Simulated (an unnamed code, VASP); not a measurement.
# WAu (W-Au-Au-W stack, (100) layers): VASP beside the unnamed code, part 2 of 2

One calculation is typed for both programs; each brings its own data sets. How far apart do they land? The cell is taken from a series of runs on this material, whose earlier steps may have relaxed, scaled, displaced or heated it; both programs get it as it stands.

VASP 6.6.1 and the unnamed code.

So far: The structure; the unnamed code: zone-centre phonons, PBE.

### Step 3. VASP: zone-centre phonons, PBE

Level of this step: PBE; plane waves and PAW (W, Au) (VASP).

The same cell, functional, mesh and smearing now go to VASP, with its own data sets.

Lines of VASP's logs that name or quote its potential files are left out.

INCAR

```
SYSTEM = WAu
PREC = Accurate
ENCUT = 600
EDIFF = 1E-08
NELM = 120
ISMEAR = 1
SIGMA = 0.2
LREAL = .FALSE.
ALGO = Normal
GGA = PE
NBANDS = 23
LASPH = .TRUE.
LORBIT = 11
LWAVE = .FALSE.
LCHARG = .FALSE.
ISIF = 2
IBRION = 8
GGA_COMPAT = .FALSE.
NELMDL = -8
KPAR = 2
```

POSCAR

```
WAu
1.0
    2.6809381127      0.0000000000      0.0000000000
    0.0000000000      2.6809381127      0.0000000000
    0.0000000000      0.0000000000     37.4564816519
W Au
2 2
Direct
    0.0000000000      0.0000000000      0.1372357253
    0.5000000000      0.5000000000      0.3198280257
    0.5000000000      0.5000000000      0.1958113556
    0.0000000000      0.0000000000      0.2612523954
```

KPOINTS

```
Automatic mesh
0
Gamma
6 6 1
0 0 0
```

PAW data sets: W and Au (PBE family, release 64).

Started as:

```sh
> mpirun -np 2 vasp_std
```

Numbers of over 12 decimals in the logs are rounded to 6 here.

The log of the run:

```text
[banner, memory and clock lines left out]
running    2 mpi-ranks, on    1 nodes
 distrk:  each k-point on    1 cores,    2 groups
 distr:  one band on    1 cores,    1 groups

 POSCAR found type information on POSCAR W Au
 POSCAR found :  2 types and       4 ions
 LDA part: xc-table for (Slater+PW92), standard interpolation
 POSCAR, INCAR and KPOINTS ok, starting setup
 FFT: planning ... GRIDC
 FFT: planning ... GRID_SOFT
 FFT: planning ... GRID
 WAVECAR not read
 entering main loop
       N       E                     dE             d eps       ncg     rms          rms(c)
DAV:   1     0.235401154493E+03    0.23540E+03   -0.13599E+04   460   0.128E+03
DAV:   2    -0.985362855983E+01   -0.24525E+03   -0.22894E+03   658   0.243E+02
DAV:   3    -0.298885855843E+02   -0.20035E+02   -0.18371E+02   601   0.689E+01
DAV:   4    -0.305550275366E+02   -0.66644E+00   -0.65958E+00   586   0.129E+01
DAV:   5    -0.305765788306E+02   -0.21551E-01   -0.21465E-01   681   0.203E+00
DAV:   6    -0.305772167808E+02   -0.63795E-03   -0.63723E-03   637   0.311E-01
DAV:   7    -0.305772323627E+02   -0.15582E-04   -0.15571E-04   698   0.414E-02
DAV:   8    -0.305772326134E+02   -0.25076E-06   -0.25107E-06   677   0.526E-03    0.246E+01
DAV:   9    -0.292565257884E+02    0.13207E+01   -0.12838E+01   563   0.333E+01    0.198E+01
DAV:  10    -0.286840006791E+02    0.57253E+00   -0.93556E+00   572   0.232E+01    0.429E+00
DAV:  11    -0.280949211427E+02    0.58908E+00   -0.43540E+00   536   0.197E+01    0.448E+00
DAV:  12    -0.279782287218E+02    0.11669E+00   -0.41970E-01   534   0.555E+00    0.136E+00
DAV:  13    -0.279629928111E+02    0.15236E-01   -0.11174E-01   573   0.244E+00    0.358E-01
DAV:  14    -0.279626799549E+02    0.31286E-03   -0.17400E-02   511   0.121E+00    0.259E-01
[...]
DAV:  25    -0.279623319523E+02   -0.14039E-05   -0.44177E-08   366   0.495E-04    0.142E-04
DAV:  26    -0.279623329794E+02   -0.10271E-05   -0.27148E-08   336   0.483E-04    0.156E-04
DAV:  27    -0.279623333153E+02   -0.33589E-06   -0.59783E-09   335   0.190E-04    0.745E-05
DAV:  28    -0.279623336265E+02   -0.31120E-06   -0.62722E-09   300   0.141E-04    0.263E-05
DAV:  29    -0.279623337553E+02   -0.12882E-06   -0.19742E-09   300   0.118E-04    0.528E-05
DAV:  30    -0.279623337936E+02   -0.38310E-07    0.33497E-12   279   0.535E-05    0.137E-05
DAV:  31    -0.279623338124E+02   -0.18735E-07    0.19083E-10   286   0.308E-05    0.928E-06
DAV:  32    -0.279623338158E+02   -0.34379E-08    0.27921E-10   286   0.213E-05
   1 F= -.27962334E+02 E0= -.27962305E+02  d E =-.857898E-04
 Linear response reoptimize wavefunctions to high precision
DAV:   1    -0.279623338169E+02   -0.11114E-08    0.30841E-10   279   0.106E-05
DAV:   2    -0.279623338169E+02    0.21828E-10    0.30276E-10   279   0.517E-06
 Linear response DOF=           4
 Linear response progress:
  Degree of freedom:   1/  4
       N       E                     dE             d eps       ncg     rms          rms(c)
RMM:   1    -0.110502451769E+00   -0.11050E+00   -0.79361E-02  1171   0.136E+00
RMM:   2    -0.109955510585E+00    0.54694E-03   -0.11828E-03  1108   0.158E-01    0.149E-01
RMM:   3    -0.109037157327E+00    0.91835E-03   -0.36463E-04  1083   0.820E-02    0.861E-02
RMM:   4    -0.108544916072E+00    0.49224E-03   -0.50238E-04  1120   0.995E-02    0.157E-02
RMM:   5    -0.108636242250E+00   -0.91326E-04   -0.31146E-05  1240   0.218E-02    0.449E-02
RMM:   6    -0.108571868999E+00    0.64373E-04   -0.18729E-05  1220   0.169E-02    0.156E-03
RMM:   7    -0.108569514062E+00    0.23549E-05   -0.71985E-07  1285   0.322E-03    0.101E-03
RMM:   8    -0.108567468134E+00    0.20459E-05   -0.53181E-08  1272   0.919E-04    0.768E-04
RMM:   9    -0.108564170440E+00    0.32977E-05   -0.66478E-10  1265   0.523E-04    0.236E-04
RMM:  10    -0.108562578622E+00    0.15918E-05   -0.20112E-09  1314   0.197E-04    0.698E-05
RMM:  11    -0.108562575119E+00    0.35031E-08   -0.16384E-08  1351   0.681E-05    0.422E-05
 first order change of Fermi-energy  -0.17172E-02
 force on displaced ion       1 direction 1 :  -2.082   0.000  -0.004
 Linear response progress:
  Degree of freedom:   2/  4
       N       E                     dE             d eps       ncg     rms          rms(c)
RMM:   1    -0.162863862094E+00   -0.16286E+00   -0.88997E-02   854   0.138E+00
RMM:   2    -0.159550396740E+00    0.33135E-02   -0.18290E-03   699   0.209E-01    0.208E-01
RMM:   3    -0.160359007878E+00   -0.80861E-03   -0.46782E-04   726   0.101E-01    0.216E-01
RMM:   4    -0.160468399437E+00   -0.10939E-03   -0.10497E-03   800   0.115E-01    0.174E-01
RMM:   5    -0.159711292050E+00    0.75711E-03   -0.58828E-04   790   0.883E-02    0.733E-02
RMM:   6    -0.159480094219E+00    0.23120E-03   -0.69462E-05   716   0.361E-02    0.727E-03
RMM:   7    -0.159465797770E+00    0.14296E-04   -0.45844E-06   746   0.867E-03    0.294E-03
RMM:   8    -0.159461714918E+00    0.40829E-05   -0.69072E-07   772   0.302E-03    0.251E-03
RMM:   9    -0.159457831361E+00    0.38836E-05   -0.17977E-08   769   0.152E-03    0.122E-03
RMM:  10    -0.159456594716E+00    0.12366E-05   -0.27251E-07   742   0.947E-04    0.250E-04
RMM:  11    -0.159455828330E+00    0.76639E-06   -0.18876E-07   793   0.236E-04    0.906E-05
RMM:  12    -0.159455658473E+00    0.16986E-06    0.22330E-07   764   0.134E-04    0.501E-05
RMM:  13    -0.159455778216E+00   -0.11974E-06    0.21307E-07   804   0.659E-05    0.237E-05
RMM:  14    -0.159455933332E+00   -0.15512E-06    0.13570E-07   807   0.670E-05    0.154E-05
RMM:  15    -0.159456049995E+00   -0.11666E-06    0.10862E-07   815   0.519E-05    0.994E-06
RMM:  16    -0.159456090774E+00   -0.40779E-07    0.12723E-07   819   0.322E-05    0.390E-06
RMM:  17    -0.159456113147E+00   -0.22373E-07    0.26966E-08   791   0.207E-05    0.184E-06
RMM:  18    -0.159456113769E+00   -0.62226E-09    0.13254E-07   750   0.152E-05    0.144E-06
RMM:  19    -0.159456111580E+00    0.21889E-08    0.72312E-08   730   0.149E-05    0.857E-07
 first order change of Fermi-energy   0.10569E+00
 force on displaced ion       1 direction 3 :  -0.000   0.000  -4.948
 Linear response progress:
  Degree of freedom:   3/  4
       N       E                     dE             d eps       ncg     rms          rms(c)
RMM:   1    -0.270214299746E+00   -0.27021E+00   -0.23641E-01  1260   0.320E+00
RMM:   2    -0.268775922477E+00    0.14384E-02   -0.31633E-03  1112   0.373E-01    0.110E-01
RMM:   3    -0.268092132210E+00    0.68379E-03   -0.48462E-04  1143   0.115E-01    0.549E-02
RMM:   4    -0.267726863905E+00    0.36527E-03   -0.50501E-04  1192   0.108E-01    0.164E-02
RMM:   5    -0.267724185185E+00    0.26787E-05   -0.24857E-05  1250   0.225E-02    0.278E-02
RMM:   6    -0.267616564429E+00    0.10762E-03   -0.14425E-05  1187   0.207E-02    0.592E-03
RMM:   7    -0.267570474739E+00    0.46090E-04   -0.58611E-06  1218   0.125E-02    0.122E-03
RMM:   8    -0.267559795611E+00    0.10679E-04   -0.88772E-08  1306   0.231E-03    0.898E-04
RMM:   9    -0.267551634414E+00    0.81612E-05    0.60283E-08  1270   0.802E-04    0.303E-04
RMM:  10    -0.267547757117E+00    0.38773E-05   -0.51829E-11  1300   0.495E-04    0.600E-05
RMM:  11    -0.267547476836E+00    0.28028E-06   -0.14382E-07  1340   0.150E-04    0.217E-05
RMM:  12    -0.267547341936E+00    0.13490E-06   -0.57592E-08  1388   0.593E-05    0.763E-06
RMM:  13    -0.267547334645E+00    0.72902E-08    0.42936E-08  1425   0.315E-05    0.449E-06
 first order change of Fermi-energy  -0.30882E-03
 force on displaced ion       3 direction 1 :  -1.913   0.000  -0.002
 Linear response progress:
  Degree of freedom:   4/  4
       N       E                     dE             d eps       ncg     rms          rms(c)
RMM:   1    -0.357842768821E+00   -0.35784E+00   -0.24822E-01   818   0.334E+00
RMM:   2    -0.354219993844E+00    0.36228E-02   -0.42035E-03   697   0.415E-01    0.181E-01
RMM:   3    -0.354254512228E+00   -0.34518E-04   -0.13084E-03   710   0.180E-01    0.201E-01
RMM:   4    -0.354399295710E+00   -0.14478E-03   -0.50135E-04   758   0.876E-02    0.148E-01
RMM:   5    -0.354272247320E+00    0.12705E-03   -0.75254E-04   776   0.113E-01    0.134E-01
RMM:   6    -0.353808613650E+00    0.46363E-03   -0.15648E-04   740   0.548E-02    0.162E-02
RMM:   7    -0.353771626764E+00    0.36987E-04   -0.10313E-05   748   0.143E-02    0.724E-03
RMM:   8    -0.353754911701E+00    0.16715E-04   -0.29927E-06   750   0.891E-03    0.502E-03
RMM:   9    -0.353735315471E+00    0.19596E-04   -0.50524E-07   763   0.333E-03    0.168E-03
RMM:  10    -0.353727659480E+00    0.76560E-05    0.24391E-07   774   0.128E-03    0.442E-04
RMM:  11    -0.353723864732E+00    0.37947E-05    0.27749E-08   791   0.405E-04    0.923E-05
RMM:  12    -0.353723948000E+00   -0.83268E-07   -0.27091E-07   820   0.117E-04    0.553E-05
RMM:  13    -0.353723992033E+00   -0.44033E-07    0.91448E-08   792   0.883E-05    0.264E-05
RMM:  14    -0.353724104527E+00   -0.11249E-06    0.14387E-07   806   0.744E-05    0.243E-05
RMM:  15    -0.353724247279E+00   -0.14275E-06    0.98451E-08   808   0.643E-05    0.119E-05
RMM:  16    -0.353724259166E+00   -0.11887E-07    0.48606E-08   833   0.275E-05    0.532E-06
RMM:  17    -0.353724241390E+00    0.17777E-07    0.16271E-08   810   0.282E-05    0.288E-06
RMM:  18    -0.353724250239E+00   -0.88490E-08    0.34611E-08   773   0.216E-05    0.186E-06
 first order change of Fermi-energy  -0.15997E+00
 force on displaced ion       3 direction 3 :  -0.000  -0.000  -6.972
 Linear response finished
```

From OUTCAR (step 3):

```text
ion  position               nearest neighbor table
   1  0.000  0.000  0.137-   3 2.90   3 2.90   3 2.90   3 2.90
   2  0.500  0.500  0.320-   4 2.90   4 2.90   4 2.90   4 2.90
   3  0.500  0.500  0.196-   1 2.90   1 2.90   1 2.90   1 2.90   4 3.10   4 3.10   4 3.10   4 3.10

  LATTYP: Found a simple tetragonal cell.
 ALAT       =     2.6809381127
 C/A-ratio  =    13.9714085433

 Subroutine GETGRP returns: Found 16 space group operations
 (whereof  8 operations were pure point group operations)

The static configuration has the point symmetry C_4v.
 The point group associated with its full space group is D_4h.

 Found     10 irreducible k-points:

   k-points           NKPTS =     10   k-points in BZ     NKDIM =     10   number of bands    NBANDS=     23

   dimension x,y,z NGX =    24 NGY =   24 NGZ =  300
   dimension x,y,z NGXF=    48 NGYF=   48 NGZF=  600

   ENCUT  =  600.0 eV  44.10 Ry    6.64 a.u.   5.35  5.35 74.81*2*pi/ulx,y,z

   NELECT =      34.0000    total number of electrons

 k-points in reciprocal lattice and weights: Automatic mesh
   0.00000000  0.00000000  0.00000000       0.028
   0.16666667  0.00000000  0.00000000       0.111
   0.33333333  0.00000000  0.00000000       0.111
   0.50000000  0.00000000  0.00000000       0.056
   0.16666667  0.16666667  0.00000000       0.111
   0.33333333  0.16666667  0.00000000       0.222
   0.50000000  0.16666667  0.00000000       0.111
   0.33333333  0.33333333  0.00000000       0.111
   0.50000000  0.33333333  0.00000000       0.111
   0.50000000  0.50000000  0.00000000       0.028

 average (electrostatic) potential at core
       1 -47.6324       2 -47.6324       3 -75.9779       4 -75.9779

  Total       -1.0469800     -1.0469800     -0.8318080      0.0000000      0.0000000      0.0000000
  in kB       -6.2308659     -6.2308659     -4.9503181      0.0000000      0.0000000      0.0000000
  external PRESSURE =      -5.8040166 kB  Pullay stress =       0.0000000 kB

  energy-cutoff  :      600.00
  volume of cell :      269.22
      direct lattice vectors                 reciprocal lattice vectors
     2.680938113  0.000000000  0.000000000     0.373003761  0.000000000  0.000000000
     0.000000000  2.680938113  0.000000000     0.000000000  0.373003761  0.000000000
     0.000000000  0.000000000 37.456481652     0.000000000  0.000000000  0.026697649

 POSITION                                       TOTAL-FORCE (eV/Angst)
 -----------------------------------------------------------------------------------
      0.00000      0.00000      5.14037         0.000000      0.000000      0.172409
      1.34047      1.34047     11.97963        -0.000000     -0.000000     -0.172409
      1.34047      1.34047      7.33440         0.000000      0.000000     -0.145273
      0.00000      0.00000      9.78560         0.000000     -0.000000      0.145273
 -----------------------------------------------------------------------------------
    total drift:                                0.000000     -0.000000      0.000023

 Eigenvectors and eigenvalues of the dynamical matrix
 ----------------------------------------------------

   1 f  =    3.803218 THz    23.896325 2PiTHz  126.861706 cm-1    15.728840 meV
             X         Y         Z           dx          dy          dz
      0.000000  0.000000  5.140367     0.000000    0.000000    0.387427
      1.340469  1.340469 11.979633     0.000000    0.000000   -0.387427
      1.340469  1.340469  7.334404    -0.000000   -0.000000   -0.591524
      0.000000  0.000000  9.785596    -0.000000   -0.000000    0.591524

   2 f  =    3.611214 THz    22.689926 2PiTHz  120.457131 cm-1    14.934774 meV
             X         Y         Z           dx          dy          dz
      0.000000  0.000000  5.140367     0.000000    0.000000    0.508643
      1.340469  1.340469 11.979633     0.000000    0.000000    0.508643
      1.340469  1.340469  7.334404    -0.000000   -0.000000   -0.491204
      0.000000  0.000000  9.785596    -0.000000   -0.000000   -0.491204

   3 f  =    2.315242 THz    14.547094 2PiTHz   77.228157 cm-1     9.575067 meV
             X         Y         Z           dx          dy          dz
      0.000000  0.000000  5.140367    -0.484973    0.155433    0.000000
      1.340469  1.340469 11.979633    -0.484973    0.155433   -0.000000
      1.340469  1.340469  7.334404     0.467146   -0.149719    0.000000
      0.000000  0.000000  9.785596     0.467146   -0.149719   -0.000000

   4 f  =    2.315242 THz    14.547094 2PiTHz   77.228157 cm-1     9.575067 meV
             X         Y         Z           dx          dy          dz
      0.000000  0.000000  5.140367     0.155433    0.484973   -0.000000
      1.340469  1.340469 11.979633     0.155433    0.484973    0.000000
      1.340469  1.340469  7.334404    -0.149719   -0.467146    0.000000
      0.000000  0.000000  9.785596    -0.149719   -0.467146    0.000000

   5 f  =    2.222326 THz    13.963289 2PiTHz   74.128830 cm-1     9.190799 meV
             X         Y         Z           dx          dy          dz
      0.000000  0.000000  5.140367    -0.483404    0.214314   -0.000000
      1.340469  1.340469 11.979633     0.483404   -0.214314    0.000000
      1.340469  1.340469  7.334404     0.429171   -0.190270   -0.000000
      0.000000  0.000000  9.785596    -0.429171    0.190270    0.000000

   6 f  =    2.222326 THz    13.963289 2PiTHz   74.128830 cm-1     9.190799 meV
             X         Y         Z           dx          dy          dz
      0.000000  0.000000  5.140367    -0.214314   -0.483404   -0.000000
      1.340469  1.340469 11.979633     0.214314    0.483404    0.000000
      1.340469  1.340469  7.334404     0.190270    0.429171    0.000000
      0.000000  0.000000  9.785596    -0.190270   -0.429171    0.000000

   7 f  =    1.717625 THz    10.792159 2PiTHz   57.293819 cm-1     7.103525 meV
             X         Y         Z           dx          dy          dz
      0.000000  0.000000  5.140367    -0.000000   -0.000000   -0.591524
      1.340469  1.340469 11.979633    -0.000000   -0.000000    0.591524
      1.340469  1.340469  7.334404     0.000000    0.000000   -0.387427
      0.000000  0.000000  9.785596     0.000000    0.000000    0.387427

   8 f/i=    0.000779 THz     0.004892 2PiTHz    0.025973 cm-1     0.003220 meV
             X         Y         Z           dx          dy          dz
      0.000000  0.000000  5.140367     0.000000   -0.000000    0.491204
      1.340469  1.340469 11.979633     0.000000   -0.000000    0.491204
      1.340469  1.340469  7.334404     0.000000   -0.000000    0.508643
      0.000000  0.000000  9.785596     0.000000   -0.000000    0.508643

   9 f/i=    0.003466 THz     0.021775 2PiTHz    0.115599 cm-1     0.014332 meV
             X         Y         Z           dx          dy          dz
      0.000000  0.000000  5.140367    -0.364180   -0.328656   -0.000000
      1.340469  1.340469 11.979633    -0.364180   -0.328656   -0.000000
      1.340469  1.340469  7.334404    -0.378077   -0.341198   -0.000000
      0.000000  0.000000  9.785596    -0.378077   -0.341198   -0.000000

  10 f/i=    0.003466 THz     0.021775 2PiTHz    0.115599 cm-1     0.014332 meV
             X         Y         Z           dx          dy          dz
      0.000000  0.000000  5.140367     0.328656   -0.364180   -0.000000
      1.340469  1.340469 11.979633     0.328656   -0.364180   -0.000000
      1.340469  1.340469  7.334404     0.341198   -0.378077   -0.000000
      0.000000  0.000000  9.785596     0.341198   -0.378077   -0.000000

  11 f/i=    0.130335 THz     0.818919 2PiTHz    4.347505 cm-1     0.539022 meV
             X         Y         Z           dx          dy          dz
      0.000000  0.000000  5.140367     0.286334   -0.372026    0.000000
      1.340469  1.340469 11.979633    -0.286334    0.372026    0.000000
      1.340469  1.340469  7.334404     0.322517   -0.419038    0.000000
      0.000000  0.000000  9.785596    -0.322517    0.419038    0.000000

  12 f/i=    0.130335 THz     0.818919 2PiTHz    4.347505 cm-1     0.539022 meV
             X         Y         Z           dx          dy          dz
      0.000000  0.000000  5.140367    -0.372026   -0.286334    0.000000
      1.340469  1.340469 11.979633     0.372026    0.286334    0.000000
      1.340469  1.340469  7.334404    -0.419038   -0.322517    0.000000
      0.000000  0.000000  9.785596     0.419038    0.322517    0.000000

 ELASTIC MODULI CONTR FROM IONIC RELAXATION (kBar)
 Direction    XX          YY          ZZ          XY          YZ          ZX
 --------------------------------------------------------------------------------
 XX        -234.0048   -234.0048   -310.1353      0.0000     -0.0000      0.0000
 YY        -234.0048   -234.0048   -310.1353      0.0000     -0.0000      0.0000
 ZZ        -310.1353   -310.1353   -429.7634      0.0000     -0.0000      0.0000
 XY           0.0000      0.0000      0.0000      0.0000      0.0000      0.0000
 YZ          -0.0000     -0.0000     -0.0000      0.0000   -118.2978     -0.0000
 ZX           0.0000      0.0000      0.0000      0.0000     -0.0000    -84.8299
 --------------------------------------------------------------------------------
```

The data set W keeps the semicore shell frozen, which is cheaper and a little less accurate.

### Step 4. Differences

Known differences besides the potentials themselves: the unnamed code cuts the interaction across the vacuum, VASP repeats the sheet without a dipole correction; VASP's run holds the zone centre alone; the data sets hold 66 valence electrons in the unnamed code (on its PAW soft_1 files) and 34 in VASP; the cutoff is 420 eV in the unnamed code and 600 eV in VASP. Total energies have different zeros and are not compared.

Compared:

```
                                                   quantity  unnamed  VASP  difference
optical mode 1 to 2 (imaginary, printed as negative) (cm⁻¹)     3.0   -4.3        +7.4
                                      optical mode 3 (cm⁻¹)    57.8   57.3     +0.90 %
                                 optical mode 4 to 5 (cm⁻¹)    75.1   74.1     +1.34 %
                                 optical mode 6 to 7 (cm⁻¹)    78.0   77.2     +0.97 %
                                      optical mode 8 (cm⁻¹)   121.9  120.5     +1.18 %
                                      optical mode 9 (cm⁻¹)   128.1  126.9     +0.98 %
```

Modes are paired by rising frequency, not by their patterns, so a pair may set unlike modes beside each other; they are those without the splitting of longitudinal modes. Where the cell holds vacuum, a pressure given here is an average over it and none of the material.

### Step 5. What came out

| Property | Result |
| --- | --- |
| r.m.s. difference of the optical zone-centre modes, each program's sorted by frequency (zone-centre phonons, PBE) | 3.6 cm⁻¹ |
| difference in optical mode 4 to 5 (zone-centre phonons, PBE) | +1.3 % |

**Reading.** The r.m.s. difference of the optical zone-centre modes, each program's sorted by frequency is 3.6 cm⁻¹ (zone-centre phonons, PBE). The data sets hold unlike numbers of valence electrons (66 in the unnamed code and 34 in VASP), so part of the differences may come from the potentials. Among the rows given in per cent, the largest difference of the zone-centre phonons, PBE pair is in optical mode 4 to 5, +1.3 %. Such differences can come from data sets, numerical settings and the points named under the comparisons, not from the functional's error against experiment.

[Lines on the potential files, build, host, timing and source positions are cut from VASP's logs without a mark.]

[Logs are printed without paths, hosts, clocks, repeated set-up lines and the standing remarks that a program may print on its own settings, such as how far it seeks lower states.]

[Hosts, paths, dates, database ids (printed as entryN), source tags and the programs' standing remarks are cut or masked in the printed files.]

[VASP runs that did not converge can be left out without a line of their own.]
